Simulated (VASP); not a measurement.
Computed with PBE GGA, VASP's PBE PAW potentials (set 64) (plane waves; VASP 6.6.1).

A VASP calculation is set up with these files.

### POSCAR
```
C
1
    0.0000000000     1.8102338307     1.8102338307
    1.8102338307     0.0000000000     1.8102338307
    1.8102338307     1.8102338307     0.0000000000
C
2
Direct
  0.0000000000   0.0000000000   0.0000000000
  0.2500000000   0.2500000000   0.2500000000
```

### INCAR
```
SYSTEM=C
PREC=Accurate; ENCUT=520; LREAL=.False.
LASPH=.True.
EDIFF=1E-8; NELM=100; ALGO=Normal
ISMEAR=0; SIGMA=0.01
GGA=PE
LWAVE=.False.; LCHARG=.False.
LEPSILON=.True.
```

**KPOINTS**
```
Automatic mesh
0
gamma
 12 12 12
```

POTCAR, in this order: C (PBE.64 set). Program: vasp_std.

Output of the run:

### OSZICAR
```
...
RMM:   3    -0.324474790879E+02   -0.92007E-02   -0.10730E-02  1899   0.926E-01
RMM:   4    -0.324475027737E+02   -0.23686E-04   -0.12679E-04  1946   0.107E-01
RMM:   5    -0.324475058481E+02   -0.30744E-05   -0.25274E-06  1932   0.132E-02
RMM:   6    -0.324475059991E+02   -0.15101E-06   -0.13848E-08  1946   0.180E-03
RMM:   7    -0.324475060062E+02   -0.71019E-08   -0.35769E-08  1621   0.273E-04
 Linear response G [H, r] |phi>, progress :
  Direction:   2
       N       E                     dE             d eps       ncg     rms
RMM:   1    -0.367167611983E+02   -0.36717E+02   -0.59454E+01  2623   0.538E+01
RMM:   2    -0.331030043705E+02    0.36138E+01   -0.93447E-01  1818   0.100E+01
RMM:   3    -0.331096260297E+02   -0.66217E-02   -0.72636E-03  1952   0.779E-01
RMM:   4    -0.331097065335E+02   -0.80504E-04   -0.77074E-05  1994   0.899E-02
RMM:   5    -0.331097089943E+02   -0.24608E-05   -0.18479E-06  1975   0.104E-02
RMM:   6    -0.331097090990E+02   -0.10469E-06   -0.16062E-08  1991   0.139E-03
RMM:   7    -0.331097091037E+02   -0.47678E-08   -0.59488E-08  1601   0.199E-04
 Linear response G [H, r] |phi>, progress :
  Direction:   3
       N       E                     dE             d eps       ncg     rms
RMM:   1    -0.217764355675E+02   -0.21776E+02    0.56128E+01  2550   0.521E+01
RMM:   2    -0.223995637113E+02   -0.62313E+00   -0.12766E+00  1792   0.107E+01
RMM:   3    -0.223992539777E+02    0.30973E-03   -0.22569E-02  1859   0.875E-01
RMM:   4    -0.223982106749E+02    0.10433E-02   -0.47124E-04  1935   0.114E-01
RMM:   5    -0.223981896945E+02    0.20980E-04   -0.25279E-05  1860   0.169E-02
RMM:   6    -0.223981883101E+02    0.13844E-05   -0.85697E-07  1829   0.265E-03
RMM:   7    -0.223981882642E+02    0.45887E-07   -0.15000E-06  1446   0.516E-04
RMM:   8    -0.223981882604E+02    0.37771E-08   -0.48538E-06  1181   0.100E-04
RMM:   9    -0.223981882876E+02   -0.27201E-07    0.26175E-07  1040   0.478E-05
RMM:  10    -0.223981883124E+02   -0.24742E-07    0.50489E-06   870   0.375E-05
RMM:  11    -0.223981883549E+02   -0.42542E-07    0.24061E-06   641   0.361E-05
RMM:  12    -0.223981883541E+02    0.78943E-09    0.00000E+00   422   0.358E-05
 Linear response to external field (no local field effect), progress :
  Direction:   1
       N       E                     dE             d eps       ncg     rms          rms(c)
RMM:   1    -0.194025928861E+00   -0.19403E+00   -0.73300E-01  2344   0.293E+00
RMM:   2    -0.198982489592E+00   -0.49566E-02   -0.17317E-03  1800   0.379E-01
RMM:   3    -0.198997284174E+00   -0.14795E-04   -0.13074E-05  1806   0.260E-02
RMM:   4    -0.198997405030E+00   -0.12086E-06   -0.11517E-07  1823   0.286E-03
RMM:   5    -0.198997405913E+00   -0.88365E-09   -0.11666E-09  1510   0.245E-04
 Linear response to external field (no local field effect), progress :
  Direction:   2
       N       E                     dE             d eps       ncg     rms          rms(c)
RMM:   1    -0.192342814264E+00   -0.19234E+00   -0.71129E-01  2335   0.296E+00
RMM:   2    -0.197234044173E+00   -0.48912E-02   -0.16339E-03  1805   0.379E-01
RMM:   3    -0.197246919329E+00   -0.12875E-04   -0.12144E-05  1828   0.250E-02
RMM:   4    -0.197247028433E+00   -0.10910E-06   -0.98070E-08  1811   0.266E-03
RMM:   5    -0.197247029161E+00   -0.72792E-09   -0.98206E-10  1498   0.223E-04
 Linear response to external field (no local field effect), progress :
  Direction:   3
       N       E                     dE             d eps       ncg     rms          rms(c)
RMM:   1    -0.962448603277E-01   -0.96245E-01   -0.35279E-01  2327   0.219E+00
RMM:   2    -0.988820254637E-01   -0.26372E-02   -0.81931E-04  1793   0.267E-01
RMM:   3    -0.988898753402E-01   -0.78499E-05   -0.75406E-06  1810   0.188E-02
RMM:   4    -0.988899592359E-01   -0.83896E-07   -0.72854E-08  1850   0.211E-03
RMM:   5    -0.988899599666E-01   -0.73067E-09   -0.10402E-09  1399   0.199E-04
 Linear response to external field, progress :
  Direction:   1
       N       E                     dE             d eps       ncg     rms          rms(c)
RMM:   1    -0.160889166841E+00   -0.16089E+00   -0.59920E-01  5292   0.269E+00
RMM:   2    -0.165032948720E+00   -0.41438E-02   -0.13893E-03  4085   0.341E-01    0.744E-01
RMM:   3    -0.164578373059E+00    0.45458E-03   -0.76649E-04  4113   0.261E-01    0.443E-01
RMM:   4    -0.173661311141E+00   -0.90829E-02   -0.11695E-03  4058   0.337E-01    0.380E-02
RMM:   5    -0.174427547223E+00   -0.76624E-03   -0.20773E-05  4116   0.429E-02    0.392E-03
RMM:   6    -0.174465802828E+00   -0.38256E-04   -0.26793E-07  4310   0.544E-03    0.198E-03
RMM:   7    -0.174483635009E+00   -0.17832E-04   -0.14695E-07  4200   0.446E-03    0.192E-04
RMM:   8    -0.174484756876E+00   -0.11219E-05   -0.74418E-10  3993   0.292E-04    0.539E-05
RMM:   9    -0.174484699764E+00    0.57112E-07   -0.10246E-10  3488   0.118E-04    0.473E-06
 Linear response to external field, progress :
  Direction:   2
       N       E                     dE             d eps       ncg     rms          rms(c)
RMM:   1    -0.160865487609E+00   -0.16087E+00   -0.59897E-01  5307   0.269E+00
RMM:   2    -0.165032795953E+00   -0.41673E-02   -0.13974E-03  4085   0.342E-01    0.744E-01
RMM:   3    -0.164579665991E+00    0.45313E-03   -0.76689E-04  4113   0.261E-01    0.443E-01
RMM:   4    -0.173661483414E+00   -0.90818E-02   -0.11697E-03  4058   0.337E-01    0.380E-02
RMM:   5    -0.174427360362E+00   -0.76588E-03   -0.20777E-05  4116   0.429E-02    0.391E-03
RMM:   6    -0.174465823477E+00   -0.38463E-04   -0.26699E-07  4313   0.543E-03    0.198E-03
RMM:   7    -0.174483633301E+00   -0.17810E-04   -0.14691E-07  4186   0.446E-03    0.193E-04
RMM:   8    -0.174484759102E+00   -0.11258E-05   -0.74766E-10  3988   0.293E-04    0.540E-05
RMM:   9    -0.174484700495E+00    0.58607E-07   -0.98210E-11  3494   0.119E-04    0.474E-06
 Linear response to external field, progress :
  Direction:   3
       N       E                     dE             d eps       ncg     rms          rms(c)
RMM:   1    -0.160858949728E+00   -0.16086E+00   -0.59890E-01  5307   0.269E+00
RMM:   2    -0.165032791163E+00   -0.41738E-02   -0.13979E-03  4085   0.342E-01    0.744E-01
RMM:   3    -0.164579725991E+00    0.45307E-03   -0.76694E-04  4113   0.261E-01    0.443E-01
RMM:   4    -0.173661481098E+00   -0.90818E-02   -0.11697E-03  4058   0.337E-01    0.380E-02
RMM:   5    -0.174427348217E+00   -0.76587E-03   -0.20776E-05  4116   0.429E-02    0.391E-03
RMM:   6    -0.174465825478E+00   -0.38477E-04   -0.26706E-07  4310   0.543E-03    0.198E-03
RMM:   7    -0.174483633696E+00   -0.17808E-04   -0.14691E-07  4199   0.446E-03    0.193E-04
RMM:   8    -0.174484760116E+00   -0.11264E-05   -0.74711E-10  3993   0.293E-04    0.540E-05
RMM:   9    -0.174484701377E+00    0.58739E-07   -0.98763E-11  3490   0.119E-04    0.474E-06
```

**OUTCAR**
```
------------------------ aborting loop because EDIFF is reached ----------------------------------------

 HEAD OF MICROSCOPIC STATIC DIELECTRIC TENSOR (INDEPENDENT PARTICLE, excluding Hartree and local field effects)
 ------------------------------------------------------
           6.034587    -0.000000     0.000000
           0.000000     6.034587     0.000000
           0.000000     0.000000     6.034587
 ------------------------------------------------------

 MACROSCOPIC STATIC DIELECTRIC TENSOR (including local field effects in DFT)
 ------------------------------------------------------
           5.925139     0.000000    -0.000000
           0.000000     5.925139     0.000000
          -0.000000    -0.000000     5.925139
 ------------------------------------------------------

 PIEZOELECTRIC TENSOR (including local field effects)  for field in x, y, z        (e  Angst)
          XX          YY          ZZ          XY          YZ          ZX
  --------------------------------------------------------------------------------
  x    -0.00000     0.00000     0.00000     0.00000     0.00000     0.00000
  y    -0.00000    -0.00000    -0.00000     0.00000     0.00000     0.00000
  z     0.00000     0.00000     0.00000     0.00000     0.00000     0.00000

 PIEZOELECTRIC TENSOR (including local field effects)  for field in x, y, z        (C/m^2)
          XX          YY          ZZ          XY          YZ          ZX
  --------------------------------------------------------------------------------
  x    -0.00000     0.00000     0.00000     0.00000     0.00000     0.00000
  y    -0.00000    -0.00000    -0.00000     0.00000     0.00000     0.00000
  z     0.00000     0.00000     0.00000     0.00000     0.00000     0.00000

 BORN EFFECTIVE CHARGES (including local field effects) (in |e|, cummulative output)
 ---------------------------------------------------------------------------------
 ion    1
    1     0.00000     0.00000     0.00000
    2     0.00000     0.00000     0.00000
    3     0.00000     0.00000    -0.00000
 ion    2
    1    -0.00000    -0.00000    -0.00000
    2     0.00000    -0.00000     0.00000
    3     0.00000     0.00000     0.00000
```
(Selected blocks of OUTCAR.)

The compound is C in the diamond structure. This cell is one point of a volume scan, at 1.04 of the reference volume.
